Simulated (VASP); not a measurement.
Here is the system:

```
CELL_PARAMETERS angstrom
     -3.10926     3.09420     3.10926
      3.09420    -3.10926     3.10926
      1.56217     1.56217    -1.56217
ATOMIC_POSITIONS crystal
  W  0.00000 0.00000 0.00000
  W  0.00000 0.50000 0.00000
  W  0.50000 0.00000 0.00000
  V  0.50000 0.50000 0.00000
```

Calculation: PBEsol GGA, VASP's PBE PAW potentials (set 64) (plane waves; VASP). Numerical set-up: 400 eV cut-off, 8×8×15 Γ-centred mesh, tetrahedra with Blöchl corrections, potentials W_sv V_sv.

Unless said otherwise, spin-orbit coupling is left out, though it shifts the bands of the heavy elements here.

**Question.** Tabulate the total density of states (states/eV per cell) against energy (eV; zero at the valence-band maximum or, without a gap, the Fermi level).

**Answer.** 
```csv
E (eV),DOS (states/eV)
-9.91,0.00
-9.69,0.00
-9.47,0.00
-9.25,0.00
-9.03,0.00
-8.81,0.04
-8.60,0.10
-8.38,0.16
-8.05,0.22
-7.83,0.26
-7.61,0.31
-7.40,0.36
-7.18,0.44
-6.96,0.54
-6.74,0.54
-6.52,0.55
-6.30,0.51
-6.09,0.51
-5.87,0.79
-5.65,1.79
-5.43,2.03
-5.21,2.05
-5.00,2.61
-4.67,3.49
-4.45,3.65
-4.23,3.79
-4.01,3.78
-3.79,4.24
-3.58,3.18
-3.36,2.34
-3.14,2.12
-2.92,5.22
-2.70,5.08
-2.48,4.18
-2.27,5.76
-2.05,4.72
-1.83,5.51
-1.50,5.43
-1.28,4.93
-1.06,4.90
-0.85,4.96
-0.63,4.97
-0.41,2.87
-0.19,1.74
0.03,1.36
0.24,1.68
0.46,1.91
0.68,2.08
0.90,2.74
1.12,3.35
1.34,4.29
1.55,5.03
1.88,5.57
```
The table stops at 1.88 eV because the run held only 33 bands, semicore ones included, too few for the states higher up.
Within 2 eV below the Fermi level the largest weight inside VASP's projection spheres is W d, then V d.

The structure was generated: VW3 was put into an ordered model structure (R-3m), which need not be its known phase. It was relaxed first. The run is not spin-polarised, so no magnetic state was tried. The electron count is odd and the run is not spin-polarised, which forces a metal.
